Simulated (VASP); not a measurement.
Here is the system:

```xyz
1
Lattice="-2.2344 2.2344 2.2344 2.2344 -2.2344 2.2344 2.2344 2.2344 -2.2344" Properties=species:S:1:pos:R:3 pbc="T T T"
Eu     0.0000     0.0000     0.0000
```

These are PBE GGA, VASP's PBE PAW potentials (set 64) (plane waves; VASP) values and carry that method's errors. Run with 300 eV cut-off, 8×8×8 Γ-centred mesh, Gaussian smearing of 0.20 eV, potentials Eu.

At this cut-off the stress carries a Pulay error, which pulls relaxed volumes low. Energy and stress use the plane-wave basis of the starting cell. The run is spin-polarised and ferromagnetic, the only magnetic order that a one-atom cell can hold; real europium orders as an antiferromagnetic spiral at low temperature.

Q: The ions, cell shape and volume are relaxed. Predict the relaxed structure.

A: 
```xyz
1
Lattice="-2.1649 2.1649 2.1649 2.1649 -2.1649 2.1649 2.1649 2.1649 -2.1649" Properties=species:S:1:pos:R:3 pbc="T T T"
Eu     0.0000     0.0000     0.0000
```
Space group Im-3m (229), at a tolerance of 0.03 Å. The cell ends with -7.24 μB, on the sites -6.67 μB. The overall sign is arbitrary without a field or spin–orbit coupling.

Q: How do energy and volume change from the first to the last step?

A: The energy (σ→0) changes by -36.6 meV/atom and the volume by -9.0 %, in 10 ionic steps.

```json
[
 {"step": "1", "E(σ→0) (eV)": "-11.3639", "max force (eV/Å)": "0.000", "pressure (GPa)": "-2.77", "volume (Å³)": "44.62"},
 {"step": "2", "E(σ→0) (eV)": "-11.3998", "max force (eV/Å)": "0.000", "pressure (GPa)": "0.77", "volume (Å³)": "39.82"},
 {"step": "3", "E(σ→0) (eV)": "-11.4003", "max force (eV/Å)": "0.000", "pressure (GPa)": "-0.12", "volume (Å³)": "40.71"},
 {"step": "4", "E(σ→0) (eV)": "-11.4006", "max force (eV/Å)": "0.000", "pressure (GPa)": "0.10", "volume (Å³)": "40.58"},
 {"step": "5", "E(σ→0) (eV)": "-11.4003", "max force (eV/Å)": "0.000", "pressure (GPa)": "-0.25", "volume (Å³)": "40.73"},
 {"step": "6", "E(σ→0) (eV)": "-11.4005", "max force (eV/Å)": "0.000", "pressure (GPa)": "-0.07", "volume (Å³)": "40.64"},
 {"step": "7", "E(σ→0) (eV)": "-11.4004", "max force (eV/Å)": "0.000", "pressure (GPa)": "-0.25", "volume (Å³)": "40.62"},
 {"step": "8", "E(σ→0) (eV)": "-11.4004", "max force (eV/Å)": "0.000", "pressure (GPa)": "-0.18", "volume (Å³)": "40.59"},
 {"step": "9", "E(σ→0) (eV)": "-11.4005", "max force (eV/Å)": "0.000", "pressure (GPa)": "-0.06", "volume (Å³)": "40.59"},
 {"step": "10", "E(σ→0) (eV)": "-11.4005", "max force (eV/Å)": "0.000", "pressure (GPa)": "0.00", "volume (Å³)": "40.58"}
]
```

The structure comes from a computed database's Eu entry; how it stands against other phases isn't given here. This run relaxes it. Symmetry was kept, so distortions that lower it aren't found. The run is one of a series of settings (EDIFFG = -0.01, IBRION = 2, ISIF = 3, NSW = 50 against the base run), some of them coarse on purpose.
